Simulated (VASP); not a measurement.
# Si31Pb (a cell with a defect) in VASP: a series of runs

Aim: see how the results for Si31Pb (a cell with a defect) move with the level of theory and the settings. Levels: LDA, HSE06. Tasks: single point.

Program: VASP 6.6.1. These are calculated values, not measurements. Logs are shortened: lines on timing, memory, paths and dates and some standing lists are left out, and cuts for length are marked.

### Step 1. The cell of the first run

The cell holds a defect, 32 atoms: a = 9.400 Å, b = 9.400 Å, c = 9.400 Å, α = 109.47°, β = 109.47°, γ = 109.47°.

### Step 2. Single point, LDA

Contents of INCAR:

```
SYSTEM = Si31Pb
PREC = Accurate
ENCUT = 520
EDIFF = 1E-7
ISMEAR = 0
SIGMA = 0.01
LREAL = Auto
LASPH = .True.
NELM = 100
ALGO = Normal
ISIF = 2
LWAVE = .False.
LCHARG = .False.
NBANDS = 91
LUSENCCL = .False.
```

Contents of KPOINTS:

```
regular mesh
0
Gamma
  2 2 2
  0 0 0
```

Contents of POSCAR:

```
Si31Pb
1.0
   -5.4271200000      5.4271200000      5.4271200000
    5.4271200000     -5.4271200000      5.4271200000
    5.4271200000      5.4271200000     -5.4271200000
Pb Si
1 31
Direct
    0.7500000000      0.7500000000      0.7500000000
    0.0027678724      0.0027678724      0.2560944527
    0.2500000000      0.2500000000      0.7500000000
    0.4966734197      0.4966734197      0.2439055473
    0.0027678724      0.2560944527      0.0027678724
    0.2439055473      0.4966734197      0.4966734197
    0.4972321276      0.7500000000      0.0033265803
    0.7500000000      0.0033265803      0.4972321276
    0.2500000000      0.7500000000      0.2500000000
    0.4972321276      0.0033265803      0.7500000000
    0.7500000000      0.2500000000      0.2500000000
    0.0033265803      0.4972321276      0.7500000000
    0.4966734197      0.2439055473      0.4966734197
    0.7500000000      0.4972321276      0.0033265803
    0.0033265803      0.7500000000      0.4972321276
    0.2560944527      0.0027678724      0.0027678724
    0.4773682688      0.4773682688      0.4773682688
    0.7500000000      0.7500000000      0.0226317312
    0.0016863505      0.0016863505      0.5035018403
    0.2481845102      0.2481845102     -0.0035018403
    0.7500000000      0.0226317312      0.7500000000
   -0.0035018403      0.2481845102      0.2481845102
    0.2518154898      0.4983136495      0.7500000000
    0.4983136495      0.7500000000      0.2518154898
    0.0016863505      0.5035018403      0.0016863505
    0.2518154898      0.7500000000      0.4983136495
    0.5035018403      0.0016863505      0.0016863505
    0.7500000000      0.2518154898      0.4983136495
    0.2481845102     -0.0035018403      0.2481845102
    0.4983136495      0.2518154898      0.7500000000
    0.7500000000      0.4983136495      0.2518154898
    0.0226317312      0.7500000000      0.7500000000
```

Potentials or basis: VASP PAW LDA potentials, release 64 (Pb_d, Si).

Command:

```bash
cat potpaw_LDA.64/Pb_d/POTCAR potpaw_LDA.64/Si/POTCAR > POTCAR
mpirun -np 1 vasp_std > vasp.out
```

OUTCAR:

```text
SYSTEM = Si31Pb
   PREC = Accurate
   ENCUT = 520
   EDIFF = 1E-7
   ISMEAR = 0
   LREAL = Auto
   LASPH = .True.
   NELM = 100
   ISIF = 2

 ion  position               nearest neighbor table
   1  0.750  0.750  0.750-  17 2.56  18 2.56  21 2.56  32 2.56
   2  0.003  0.003  0.256-  18 2.32  19 2.33  22 2.35  29 2.35
   3  0.250  0.250  0.750-  23 2.33  30 2.33  19 2.33  20 2.33
   4  0.497  0.497  0.244-  17 2.32  20 2.33  24 2.35  31 2.35
   5  0.003  0.256  0.003-  21 2.32  25 2.33  22 2.35  20 2.35
   6  0.244  0.497  0.497-  17 2.32  22 2.33  23 2.35  26 2.35
[... 24 lines left out ...]
  31  0.750  0.498  0.252-  11 2.33  14 2.33  15 2.35   4 2.35
  32  0.023  0.750  0.750-  12 2.32  15 2.32  16 2.32   1 2.56

  LATTYP: Found a body centered cubic cell.
 ALAT       =    10.8542400000

  Lattice vectors:

 A1 = (  -5.4271200000,   5.4271200000,   5.4271200000)
 A2 = (   5.4271200000,  -5.4271200000,   5.4271200000)
 A3 = (   5.4271200000,   5.4271200000,  -5.4271200000)

Analysis of symmetry for initial positions (statically):
=====================================================================
 Subroutine PRICEL returns:
 Original cell was already a primitive cell.

 Routine SETGRP: Setting up the symmetry group for a
 body centered cubic supercell.

 Subroutine GETGRP returns: Found 24 space group operations
 (whereof  6 operations were pure point group operations)
 out of a pool of 48 trial point group operations.

The static configuration has the point symmetry C_3v.
 The point group associated with its full space group is T_d .

Analysis of symmetry for dynamics (positions and initial velocities):
=====================================================================
 Subroutine PRICEL returns:
 Original cell was already a primitive cell.

 Routine SETGRP: Setting up the symmetry group for a
 body centered cubic supercell.

 Subroutine GETGRP returns: Found 24 space group operations
 (whereof  6 operations were pure point group operations)
 out of a pool of 48 trial point group operations.

The dynamic configuration has the point symmetry C_3v.
 The point group associated with its full space group is T_d .

 Subroutine INISYM returns: Found 24 space group operations
 (whereof  6 operations are pure point group operations),
 and found     1 'primitive' translations

----------------------------------------------------------------------------------------

                                     Primitive cell

  volume of cell :     639.3936

  direct lattice vectors                    reciprocal lattice vectors
    -5.427120000  5.427120000  5.427120000     0.000000000  0.092129896  0.092129896
     5.427120000 -5.427120000  5.427120000     0.092129896  0.000000000  0.092129896
     5.427120000  5.427120000 -5.427120000     0.092129896  0.092129896  0.000000000

  length of vectors
     9.400047579  9.400047579  9.400047579     0.130291348  0.130291348  0.130291348

  position of ions in fractional coordinates (direct lattice)
     0.750000000  0.750000000  0.750000000
     0.002767872  0.002767872  0.256094453
     0.250000000  0.250000000  0.750000000
     0.496673420  0.496673420  0.243905547
     0.002767872  0.256094453  0.002767872
     0.243905547  0.496673420  0.496673420
[... 24 lines left out ...]
     0.750000000  0.498313649  0.251815490
     0.022631731  0.750000000  0.750000000

  ion indices of the primitive-cell ions
   primitive index   ion index
                 1           1
                 2           2
                 3           3
                 4           4
                 5           5
                 6           6
[... 24 lines left out ...]
                31          31
                32          32

----------------------------------------------------------------------------------------

 KPOINTS: regular mesh

Automatic generation of k-mesh.
 Grid dimensions read from file:
 generate k-points for:    2    2    2

 Generating k-lattice:

  Cartesian coordinates                     Fractional coordinates (reciprocal lattice)
     0.000000000  0.046064948  0.046064948     0.500000000  0.000000000  0.000000000
     0.046064948  0.000000000  0.046064948     0.000000000  0.500000000  0.000000000
     0.046064948  0.046064948  0.000000000     0.000000000  0.000000000  0.500000000

  Length of vectors
     0.065145674  0.065145674  0.065145674

  Shift w.r.t. Gamma in fractional coordinates (k-lattice)
     0.000000000  0.000000000  0.000000000

 Subroutine IBZKPT returns following result:
 ===========================================

 Found      3 irreducible k-points:

 Following reciprocal coordinates:
            Coordinates               Weight
  0.000000  0.000000  0.000000      1.000000
  0.500000  0.000000  0.000000      6.000000
  0.500000  0.500000  0.500000      1.000000
   k-points           NKPTS =      3   k-points in BZ     NKDIM =      3   number of bands    NBANDS=     91
   number of dos      NEDOS =    301   number of ions     NIONS =     32
   total plane-waves  NPLWV = 343000
   dimension x,y,z NGX =    70 NGY =   70 NGZ =   70
   dimension x,y,z NGXF=   140 NGYF=  140 NGZF=  140
   ions per type =               1  31
   NGX,Y,Z   is equivalent  to a cutoff of  12.38, 12.38, 12.38 a.u.
   NGXF,Y,Z  is equivalent  to a cutoff of  24.76, 24.76, 24.76 a.u.
 SYSTEM =  Si31Pb
   PREC   = accura    normal or accurate (medium, high low for compatibility)
   ISTART =      0    job   : 0-new  1-cont  2-samecut
   ICHARG =      2    charge: 1-file 2-atom 10-const
   ISPIN  =      1    spin polarized calculation?
   LNONCOLLINEAR =      F non collinear calculations
   LSORBIT =      F    spin-orbit coupling
   LASPH  =      T    aspherical Exc in radial PAW
   ENCUT  =  520.0 eV  38.22 Ry    6.18 a.u.  17.48 17.48 17.48*2*pi/ulx,y,z
   NELM   =    100;   NELMIN=  2; NELMDL= -5     # of ELM steps
   EDIFF  = 0.1E-06   stopping-criterion for ELM
   LREAL  =      T    real-space projection
   EDIFFG = 0.1E-05   stopping-criterion for IOM
   NSW    =      0    number of steps for IOM
   IBRION =     -1    ionic relax: 0-MD 1-quasi-New 2-CG
   NFREE  =      0    steps in history (QN), initial steepest desc. (CG)
   ISIF   =      2    stress and relaxation
   ISYM   =      2    0-nonsym 1-usesym 2-fastsym
   POTIM  = 0.5000    time-step for ionic-motion
   TEBEG  =    0.0;   TEEND  =   0.0 temperature during run
   PSTRESS=    0.0 pullay stress
   NELECT =     138.0000    total number of electrons
   NUPDOWN=      -1.0000    fix difference up-down
   EMIN   =  10.00;   EMAX   =-10.00  energy-range for DOS
   EFERMI =   0.00;   METHOD = LEGACY
   ISMEAR =     0;   SIGMA  =   0.01  broadening in eV -4-tet -1-fermi 0-gaus
   EFERMI_NEDOS =   21; number of points for ismear=-14 and -15
   IALGO  =     38    algorithm
   IMIX   =      4    mixing-type and parameters
     AMIX     =   0.40;   BMIX     =  1.00
     AMIX_MAG =   1.60;   BMIX_MAG =  1.00
  volume/ion in A,a.u.               =      19.98       134.84
  Fermi-wavevector in a.u.,A,eV,Ry     =   0.982001  1.855712 13.120442  0.964325
  Thomas-Fermi vector in A             =   2.113050
   LORBIT       =      0    0 simple, 1 ext, 2 COOP (PROOUT), +10 PAW based schemes
   GGA     = CA    functional components
   LHFCALC =     F    Hartree Fock is set to
   AEXX    =    0.0000 exact exchange contribution
   IVDW    =     0    specifies the selected vdW correction
   LEPSILON=     F    determine dielectric tensor
   LRPA    =     F    only Hartree local field effects (RPA)
 non-spin polarized calculation
 Gauss-broadening in eV      SIGMA  =   0.01
  energy-cutoff  :      520.00
  volume of cell :      639.39
 maximum number of plane-waves:     17309
 NGX is ok and might be reduce to    70
   NGX = 35   NGY = 35   NGZ = 35

 number of electron     138.0000001 magnetization

 Free energy of the ion-electron system (eV)
  ---------------------------------------------------
  ext. energy  EPLUGINS =         0.00000000
  ---------------------------------------------------
  free energy    TOTEN  =      -187.64308357 eV

  energy without entropy =     -187.64308357  energy(sigma->0) =     -187.64308357

 E-fermi :   6.1448     XC(G=0):  -9.7017

 val. band max:        6.0710071296   @ k =   0.0000   0.0000   0.0000
 cond. band min:       6.3443467380   @ k =   0.0000   0.0000   0.0000
 fundamental gap:      0.2733396084
 Fermi energy:         6.1447557265

 k-point     1 :       0.0000    0.0000    0.0000
  band No.  band energies     occupation
      1     -10.5678      2.00000
      2     -10.5678      2.00000
      3     -10.5678      2.00000
      4     -10.4436      2.00000
      5     -10.4436      2.00000
      6      -6.1038      2.00000
[... 73 lines left out ...]
     80       8.2901      0.00000
     81       8.2901      0.00000

 k-point     2 :       0.5000    0.0000    0.0000
  band No.  band energies     occupation
      1     -10.5678      2.00000
      2     -10.5678      2.00000
      3     -10.5677      2.00000
      4     -10.4436      2.00000
      5     -10.4435      2.00000
      6      -5.5673      2.00000
[... 73 lines left out ...]
     80       8.4111      0.00000
     81       8.4875      0.00000

 k-point     3 :       0.5000    0.5000    0.5000
  band No.  band energies     occupation
      1     -10.5677      2.00000
      2     -10.5677      2.00000
      3     -10.5677      2.00000
      4     -10.4436      2.00000
      5     -10.4436      2.00000
      6      -5.0512      2.00000
[... 73 lines left out ...]
     80       8.8552      0.00000
     81       8.9151      0.00000
 [bands above 81 left out]

------------------------ aborting loop because EDIFF is reached ----------------------------------------

  FORCE on cell =-STRESS in cart. coord.  units (eV):
  Direction    XX          YY          ZZ          XY          YZ          ZX
  --------------------------------------------------------------------------------------
  -------------------------------------------------------------------------------------
  Total        3.0431648      3.0431648      3.0431648      0.0000000      0.0000000     -0.0000000
  in kB        7.6254905      7.6254905      7.6254905      0.0000000      0.0000000     -0.0000000
  external PRESSURE =       7.6254905 kB  Pullay stress =       0.0000000 kB

 VOLUME and BASIS-vectors are now :
 -----------------------------------------------------------------------------
  energy-cutoff  :      520.00
  volume of cell :      639.39
      direct lattice vectors                 reciprocal lattice vectors
    -5.427120000  5.427120000  5.427120000     0.000000000  0.092129896  0.092129896
     5.427120000 -5.427120000  5.427120000     0.092129896  0.000000000  0.092129896
     5.427120000  5.427120000 -5.427120000     0.092129896  0.092129896  0.000000000

 POSITION                                       TOTAL-FORCE (eV/Angst)
 -----------------------------------------------------------------------------------
      4.07034      4.07034      4.07034         0.000000     -0.000000      0.000000
      1.38986      1.38986     -1.35981        -0.001517     -0.001517     -0.000138
      4.07034      4.07034     -1.35678         0.000000     -0.000000      0.000000
      1.32370      1.32370      4.06731         0.001517      0.001517     -0.000138
      1.38986     -1.35981      1.38986        -0.001517     -0.000138     -0.001517
      4.06731      1.32370      1.32370        -0.000138      0.001517      0.001517
[... 24 lines left out ...]
      0.00070      2.73256      5.40812         0.000603     -0.000343      0.000343
      8.01785      0.12283      0.12283        -0.002491      0.002491      0.002491
 -----------------------------------------------------------------------------------
    total drift:                                0.000002      0.000002      0.000003

  FREE ENERGIE OF THE ION-ELECTRON SYSTEM (eV)
  ---------------------------------------------------
  free  energy   TOTEN  =      -187.6430835690 eV

  energy  without entropy=     -187.6430835690  energy(sigma->0) =     -187.64308357
```

Run time: 54 s. Hardware: 1 × NVIDIA H100 80GB with 1 thread of AMD EPYC 7R13 (Zen 3), shared host; peak memory 1.6 GiB.

Results:

```
Free energy            : -187.6431 eV
Pressure               : 0.8 GPa
Largest force          : 0.004 eV/Å
Band gap on the k mesh : 0.27 eV
```

Forces in eV/Å, atoms in the order of the input:
```
Pb   0.000  0.000  0.000
Si  -0.002 -0.002  0.000
Si   0.000  0.000  0.000
Si   0.002  0.002  0.000
Si  -0.002  0.000 -0.002
Si   0.000  0.002  0.002
Si  -0.002  0.000  0.002
Si   0.000  0.002 -0.002
Si   0.000  0.000  0.000
Si  -0.002  0.002  0.000
Si   0.000  0.000  0.000
Si   0.002 -0.002  0.000
Si   0.002  0.000  0.002
Si   0.000 -0.002  0.002
Si   0.002  0.000 -0.002
Si   0.000 -0.002 -0.002
Si  -0.002 -0.002 -0.002
Si   0.002  0.002 -0.002
Si   0.000  0.000 -0.001
Si   0.000  0.000 -0.001
Si   0.002 -0.002  0.002
Si  -0.001  0.000  0.000
Si   0.000  0.000  0.001
Si   0.000  0.001  0.000
Si   0.000 -0.001  0.000
Si   0.000  0.001  0.000
Si  -0.001  0.000  0.000
Si   0.001  0.000  0.000
Si   0.000 -0.001  0.000
Si   0.000  0.000  0.001
Si   0.001  0.000  0.000
Si  -0.002  0.002  0.002
```

Levels at points of the mesh, in eV from the valence-band top:
```tsv
k point	band 67	band 68	band 69	band 70	band 71	band 72
(0.00, 0.00, 0.00)	0.00	0.00	0.00	0.27	0.52	0.52
(0.50, 0.00, 0.00)	-1.19	-0.45	-0.20	0.90	1.09	1.70
(0.50, 0.50, 0.50)	-0.92	-0.92	-0.92	0.88	0.88	0.92
```

Caveat: spin-orbit coupling is left out, which moves the levels of the heavy elements.

[end of part 1 of 2]
